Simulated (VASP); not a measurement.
# NaHgCl3 (Pm-3m) in VASP: further runs

Runs on NaHgCl3. Level: PBE. Tasks: single point.

Program: VASP 6.6.1. These are calculated values, not measurements. Logs are shortened: lines on timing, memory, paths and dates and some standing lists are left out, and cuts for length are marked.

### 1 The cell of the first run

It takes space group Pm-3m (No. 221, cubic). The conventional cell has a = 5.301 Å, b = 5.301 Å, c = 5.301 Å, α = 90.00°, β = 90.00°, γ = 90.00°. Within 4.9 Å of Na (site symmetry m-3m) lie 12 Cl at 3.75 Å and 8 Hg at 4.59 Å. Hg (site symmetry m-3m) has 6 Cl at 2.65 Å within 3.5 Å. Within 3.5 Å of Cl (site symmetry 4/mmm) lie 2 Hg at 2.65 Å.

### 2 Single point, PBE

INCAR

```
PREC = Accurate
ENCUT = 500
EDIFF = 1E-6
ISMEAR = -1
SIGMA = 0.02
LREAL = False
LASPH = True
NELM = 120
ALGO = Normal
ISIF = 2
LWAVE = False
LCHARG = False
GGA = PE
NBANDS = 28
GGA_COMPAT = False
```

KPOINTS

```
regular mesh
0
Gamma
  4 4 4
```

POSCAR

```
NaHgCl3
1.0
    5.3014202364      0.0000000000      0.0000000000
    0.0000000000      5.3014202364      0.0000000000
    0.0000000000      0.0000000000      5.3014202364
Na Hg Cl
1 1 3
Direct
    0.0000000000      0.0000000000      0.0000000000
    0.5000000000      0.5000000000      0.5000000000
    0.5000000000      0.5000000000      0.0000000000
    0.5000000000      0.0000000000      0.5000000000
    0.0000000000      0.5000000000      0.5000000000
```

Potentials or basis: VASP PAW PBE potentials, release 64 (Na_pv, Hg, Cl).

The run is started by

```
> cat potpaw_PBE.64/Na_pv/POTCAR potpaw_PBE.64/Hg/POTCAR potpaw_PBE.64/Cl/POTCAR > POTCAR
> mpirun -np 1 vasp_std > vasp.out
```

OUTCAR:

```text
PREC = Accurate
   ENCUT = 500
   EDIFF = 1E-6
   ISMEAR = -1
   LREAL = False
   LASPH = True
   NELM = 120
   ISIF = 2
   GGA = PE

 ion  position               nearest neighbor table
   1  0.000  0.000  0.000-
   2  0.500  0.500  0.500-   3 2.65   4 2.65   5 2.65   3 2.65   4 2.65   5 2.65
   3  0.500  0.500  0.000-   2 2.65   2 2.65
   4  0.500  0.000  0.500-   2 2.65   2 2.65
   5  0.000  0.500  0.500-   2 2.65   2 2.65

  LATTYP: Found a simple cubic cell.
 ALAT       =     5.3014202364

  Lattice vectors:

 A1 = (   5.3014202364,   0.0000000000,   0.0000000000)
 A2 = (   0.0000000000,   5.3014202364,   0.0000000000)
 A3 = (   0.0000000000,   0.0000000000,   5.3014202364)

Analysis of symmetry for initial positions (statically):
=====================================================================
 Subroutine PRICEL returns:
 Original cell was already a primitive cell.

 Routine SETGRP: Setting up the symmetry group for a
 simple cubic supercell.

 Subroutine GETGRP returns: Found 48 space group operations
 (whereof 48 operations were pure point group operations)
 out of a pool of 48 trial point group operations.

The static configuration has the point symmetry O_h .

Analysis of symmetry for dynamics (positions and initial velocities):
=====================================================================
 Subroutine PRICEL returns:
 Original cell was already a primitive cell.

 Routine SETGRP: Setting up the symmetry group for a
 simple cubic supercell.

 Subroutine GETGRP returns: Found 48 space group operations
 (whereof 48 operations were pure point group operations)
 out of a pool of 48 trial point group operations.

The dynamic configuration has the point symmetry O_h .

 Subroutine INISYM returns: Found 48 space group operations
 (whereof 48 operations are pure point group operations),
 and found     1 'primitive' translations

----------------------------------------------------------------------------------------

                                     Primitive cell

  volume of cell :     148.9967

  direct lattice vectors                    reciprocal lattice vectors
     5.301420236  0.000000000  0.000000000     0.188628699  0.000000000  0.000000000
     0.000000000  5.301420236  0.000000000     0.000000000  0.188628699  0.000000000
     0.000000000  0.000000000  5.301420236     0.000000000  0.000000000  0.188628699

  length of vectors
     5.301420236  5.301420236  5.301420236     0.188628699  0.188628699  0.188628699

  position of ions in fractional coordinates (direct lattice)
     0.000000000  0.000000000  0.000000000
     0.500000000  0.500000000  0.500000000
     0.500000000  0.500000000  0.000000000
     0.500000000  0.000000000  0.500000000
     0.000000000  0.500000000  0.500000000

  ion indices of the primitive-cell ions
   primitive index   ion index
                 1           1
                 2           2
                 3           3
                 4           4
                 5           5

----------------------------------------------------------------------------------------

 KPOINTS: regular mesh

Automatic generation of k-mesh.
 Grid dimensions read from file:
 generate k-points for:    4    4    4

 Generating k-lattice:

  Cartesian coordinates                     Fractional coordinates (reciprocal lattice)
     0.047157175  0.000000000  0.000000000     0.250000000  0.000000000  0.000000000
     0.000000000  0.047157175  0.000000000     0.000000000  0.250000000  0.000000000
     0.000000000  0.000000000  0.047157175     0.000000000  0.000000000  0.250000000

  Length of vectors
     0.047157175  0.047157175  0.047157175

  Shift w.r.t. Gamma in fractional coordinates (k-lattice)
     0.000000000  0.000000000  0.000000000

 Subroutine IBZKPT returns following result:
 ===========================================

 Found     10 irreducible k-points:

 Following reciprocal coordinates:
            Coordinates               Weight
  0.000000  0.000000  0.000000      1.000000
  0.250000  0.000000  0.000000      6.000000
  0.500000  0.000000  0.000000      3.000000
  0.250000  0.250000  0.000000     12.000000
  0.500000  0.250000  0.000000     12.000000
  0.500000  0.500000  0.000000      3.000000
  0.250000  0.250000  0.250000      8.000000
  0.500000  0.250000  0.250000     12.000000
  0.500000  0.500000  0.250000      6.000000
  0.500000  0.500000  0.500000      1.000000
   k-points           NKPTS =     10   k-points in BZ     NKDIM =     10   number of bands    NBANDS=     28
   number of dos      NEDOS =    301   number of ions     NIONS =      5
   total plane-waves  NPLWV =  64000
   dimension x,y,z NGX =    40 NGY =   40 NGZ =   40
   dimension x,y,z NGXF=    80 NGYF=   80 NGZF=   80
   ions per type =               1   1   3
   NGX,Y,Z   is equivalent  to a cutoff of  12.54, 12.54, 12.54 a.u.
   NGXF,Y,Z  is equivalent  to a cutoff of  25.09, 25.09, 25.09 a.u.
 SYSTEM =  unknown system
   PREC   = accura    normal or accurate (medium, high low for compatibility)
   ISTART =      0    job   : 0-new  1-cont  2-samecut
   ICHARG =      2    charge: 1-file 2-atom 10-const
   ISPIN  =      1    spin polarized calculation?
   LNONCOLLINEAR =      F non collinear calculations
   LSORBIT =      F    spin-orbit coupling
   LASPH  =      T    aspherical Exc in radial PAW
   ENCUT  =  500.0 eV  36.75 Ry    6.06 a.u.   9.67  9.67  9.67*2*pi/ulx,y,z
   NELM   =    120;   NELMIN=  2; NELMDL= -5     # of ELM steps
   EDIFF  = 0.1E-05   stopping-criterion for ELM
   LREAL  =      F    real-space projection
[... 7 lines left out ...]
   TEBEG  =    0.0;   TEEND  =   0.0 temperature during run
   PSTRESS=    0.0 pullay stress
   NELECT =      40.0000    total number of electrons
   NUPDOWN=      -1.0000    fix difference up-down
   EMIN   =  10.00;   EMAX   =-10.00  energy-range for DOS
   EFERMI =   0.00;   METHOD = LEGACY
   ISMEAR =    -1;   SIGMA  =   0.02  broadening in eV -4-tet -1-fermi 0-gaus
   EFERMI_NEDOS =   21; number of points for ismear=-14 and -15
   IALGO  =     38    algorithm
   IMIX   =      4    mixing-type and parameters
     AMIX     =   0.40;   BMIX     =  1.00
     AMIX_MAG =   1.60;   BMIX_MAG =  1.00
  volume/ion in A,a.u.               =      29.80       201.10
  Fermi-wavevector in a.u.,A,eV,Ry     =   1.056094  1.995728 15.175049  1.115335
  Thomas-Fermi vector in A             =   2.191317
   LORBIT       =      0    0 simple, 1 ext, 2 COOP (PROOUT), +10 PAW based schemes
   GGA     = PE    functional components
   LHFCALC =     F    Hartree Fock is set to
   AEXX    =    0.0000 exact exchange contribution
   IVDW    =     0    specifies the selected vdW correction
   LEPSILON=     F    determine dielectric tensor
   LRPA    =     F    only Hartree local field effects (RPA)
 non-spin polarized calculation
  energy-cutoff  :      500.00
  volume of cell :      149.00
 maximum number of plane-waves:      3840
 NGX is ok and might be reduce to    40
   NGX = 19   NGY = 19   NGZ = 19

 number of electron      39.9999985 magnetization

 Free energy of the ion-electron system (eV)
  ---------------------------------------------------
  ext. energy  EPLUGINS =         0.00000000
  ---------------------------------------------------
  free energy    TOTEN  =       -11.44792335 eV

  energy without entropy =      -11.44583131  energy(sigma->0) =      -11.44687733

 E-fermi :  -0.1668     XC(G=0):  -7.6311

 val. band max:       -0.2099683198   @ k =   0.5000   0.5000   0.5000
 cond. band min:       0.7894682283   @ k =   0.2500   0.0000   0.0000
 fundamental gap:      0.9994365481
 Fermi energy:        -0.1667973706

 k-point     1 :       0.0000    0.0000    0.0000
  band No.  band energies     occupation
      1     -24.1105      2.00000
      2     -24.1105      2.00000
      3     -24.1105      2.00000
      4     -14.4751      2.00000
      5     -13.9549      2.00000
      6     -13.9549      2.00000
[... 20 lines left out ...]
     27       8.5378      0.00000
     28       8.7892      0.00000

 k-point     2 :       0.2500    0.0000    0.0000
  band No.  band energies     occupation
      1     -24.1106      2.00000
      2     -24.1105      2.00000
      3     -24.1105      2.00000
      4     -14.3976      2.00000
      5     -13.9701      2.00000
      6     -13.9531      2.00000
[... 20 lines left out ...]
     27       8.8029      0.00000
     28       9.0556      0.00000

 k-point     3 :       0.5000    0.0000    0.0000
  band No.  band energies     occupation
      1     -24.1107      2.00000
      2     -24.1105      2.00000
      3     -24.1105      2.00000
      4     -14.3077      2.00000
      5     -13.9953      2.00000
      6     -13.9512      2.00000
[... 20 lines left out ...]
     27       8.5924      0.00000
     28       8.9453      0.00000

 k-point     4 :       0.2500    0.2500    0.0000
  band No.  band energies     occupation
      1     -24.1106      2.00000
      2     -24.1106      2.00000
      3     -24.1105      2.00000
      4     -14.3200      2.00000
      5     -13.9720      2.00000
      6     -13.9614      2.00000
[... 20 lines left out ...]
     27       8.6520      0.00000
     28       8.7002      0.00000

 k-point     5 :       0.5000    0.2500    0.0000
  band No.  band energies     occupation
      1     -24.1107      2.00000
      2     -24.1106      2.00000
      3     -24.1105      2.00000
      4     -14.2288      2.00000
      5     -13.9920      2.00000
      6     -13.9626      2.00000
[... 20 lines left out ...]
     27       8.0489      0.00000
     28       8.4288      0.00000

 k-point     6 :       0.5000    0.5000    0.0000
  band No.  band energies     occupation
      1     -24.1107      2.00000
      2     -24.1107      2.00000
      3     -24.1105      2.00000
      4     -14.1319      2.00000
      5     -13.9888      2.00000
      6     -13.9888      2.00000
[... 20 lines left out ...]
     27       7.1622      0.00000
     28       8.1466      0.00000

 k-point     7 :       0.2500    0.2500    0.2500
  band No.  band energies     occupation
      1     -24.1106      2.00000
      2     -24.1106      2.00000
      3     -24.1106      2.00000
      4     -14.2434      2.00000
      5     -13.9697      2.00000
      6     -13.9697      2.00000
[... 20 lines left out ...]
     27       8.0289      0.00000
     28       8.3573      0.00000

 k-point     8 :       0.5000    0.2500    0.2500
  band No.  band energies     occupation
      1     -24.1107      2.00000
      2     -24.1106      2.00000
      3     -24.1106      2.00000
      4     -14.1527      2.00000
      5     -13.9890      2.00000
      6     -13.9674      2.00000
[... 20 lines left out ...]
     27       7.7211      0.00000
     28       7.9828      0.00000

 k-point     9 :       0.5000    0.5000    0.2500
  band No.  band energies     occupation
      1     -24.1107      2.00000
      2     -24.1107      2.00000
      3     -24.1106      2.00000
      4     -14.0595      2.00000
      5     -13.9860      2.00000
      6     -13.9860      2.00000
[... 20 lines left out ...]
     27       7.3803      0.00000
     28       7.5111      0.00000

 k-point    10 :       0.5000    0.5000    0.5000
  band No.  band energies     occupation
      1     -24.1107      2.00000
      2     -24.1107      2.00000
      3     -24.1107      2.00000
      4     -13.9832      2.00000
      5     -13.9832      2.00000
      6     -13.9832      2.00000
[... 20 lines left out ...]
     27       7.8644      0.00000
     28       7.8644      0.00000

------------------------ aborting loop because EDIFF is reached ----------------------------------------

  FORCE on cell =-STRESS in cart. coord.  units (eV):
  Direction    XX          YY          ZZ          XY          YZ          ZX
  --------------------------------------------------------------------------------------
  -------------------------------------------------------------------------------------
  Total        0.0652093      0.0652093      0.0652093     -0.0000000      0.0000000     -0.0000000
  in kB        0.7012020      0.7012020      0.7012020     -0.0000000      0.0000000     -0.0000000
  external PRESSURE =       0.7012020 kB  Pullay stress =       0.0000000 kB

 VOLUME and BASIS-vectors are now :
 -----------------------------------------------------------------------------
  energy-cutoff  :      500.00
  volume of cell :      149.00
      direct lattice vectors                 reciprocal lattice vectors
     5.301420236  0.000000000  0.000000000     0.188628699  0.000000000  0.000000000
     0.000000000  5.301420236  0.000000000     0.000000000  0.188628699  0.000000000
     0.000000000  0.000000000  5.301420236     0.000000000  0.000000000  0.188628699

 POSITION                                       TOTAL-FORCE (eV/Angst)
 -----------------------------------------------------------------------------------
      0.00000      0.00000      0.00000         0.000000      0.000000      0.000000
      2.65071      2.65071      2.65071         0.000000      0.000000      0.000000
      2.65071      2.65071      0.00000         0.000000      0.000000      0.000000
      2.65071      0.00000      2.65071         0.000000      0.000000      0.000000
      0.00000      2.65071      2.65071         0.000000      0.000000      0.000000
 -----------------------------------------------------------------------------------
    total drift:                                0.000000      0.000000     -0.000000

  FREE ENERGIE OF THE ION-ELECTRON SYSTEM (eV)
  ---------------------------------------------------
  free  energy   TOTEN  =       -11.4479233543 eV

  energy  without entropy=      -11.4458313132  energy(sigma->0) =      -11.44687733
```

It took 46 s on 1 thread of Intel Xeon (Emerald Rapids), shared host; peak memory 0.26 GiB.

Results:

```yaml
Free_energy: -11.4479 eV
Pressure: 0.1 GPa
Band_gap_on_the_k_mesh: zero (bands 20 and 21 overlap by 0.56 eV)
```

Caveat: spin-orbit coupling is left out, which moves the levels of the heavy elements.

### 3 Single point, PBE (31.59 Å³/atom)

This run uses another cell than the first one, of 31.59 Å³/atom.

INCAR

```
PREC     = Accurate       # precision mode
ENCUT    = 500            # plane-wave cutoff, eV
EDIFF    = 1E-6           # SCF threshold, eV
ISMEAR   = -1             # smearing method
SIGMA    = 0.02           # smearing width, eV
LREAL    = False          # projectors in reciprocal space
LASPH    = True           # aspherical terms in the spheres
NELM     = 120            # most SCF steps
ALGO     = Normal         # electronic algorithm
ISIF     = 2              # what is computed and relaxed
LWAVE    = False          # write WAVECAR
LCHARG   = False          # write CHGCAR
GGA      = PE             # functional
NBANDS   = 28             # bands
GGA_COMPAT= False
```

KPOINTS is that of step 2.

Edit POSCAR of step 2 so:

```diff
@@ -2,5 +2,5 @@
 1.0
-    5.3014202364      0.0000000000      0.0000000000
-    0.0000000000      5.3014202364      0.0000000000
-    0.0000000000      0.0000000000      5.3014202364
+    5.4053960500      0.0000000000      0.0000000000
+    0.0000000000      5.4053960500      0.0000000000
+    0.0000000000      0.0000000000      5.4053960500
 Na Hg Cl
```

Potentials or basis: VASP PAW PBE potentials, release 64 (Na_pv, Hg, Cl).

The run is started by

```
> cat potpaw_PBE.64/Na_pv/POTCAR potpaw_PBE.64/Hg/POTCAR potpaw_PBE.64/Cl/POTCAR > POTCAR
> mpirun -np 1 vasp_std > vasp.out
```

Wall time 38 s (1 thread of Intel Xeon 8481C, shared host); peak memory 0.26 GiB.

Results (log left out):

| Property | Result |
| --- | --- |
| Free energy | -11.4113 eV |
| Pressure | -1.4 GPa |
| Band gap on the k mesh | zero (bands 20 and 21 overlap by 0.53 eV) |

Levels at points of the mesh, in eV from the Fermi level:
```csv
k point,band 16,band 17,band 18,band 19,band 20,band 21,band 22,band 23,band 24,band 25
"(0.00, 0.00, 0.00)",-1.30,-1.30,-1.22,-1.22,-1.22,-0.58,3.28,7.49,7.49,8.86
"(0.50, 0.00, 0.00)",-1.40,-1.32,-1.32,-1.25,-1.25,2.46,4.59,5.72,7.59,7.92
"(0.50, 0.50, 0.00)",-1.66,-1.31,-1.31,-0.82,-0.05,3.83,4.95,6.17,6.17,7.31
"(0.50, 0.50, 0.50)",-0.81,-0.81,-0.81,-0.04,-0.04,4.19,5.08,5.73,5.73,5.73
```

Caveat: spin-orbit coupling is left out, which moves the levels of the heavy elements.

The gap in the log of VASP goes by the Fermi energy; the results here count the filled bands.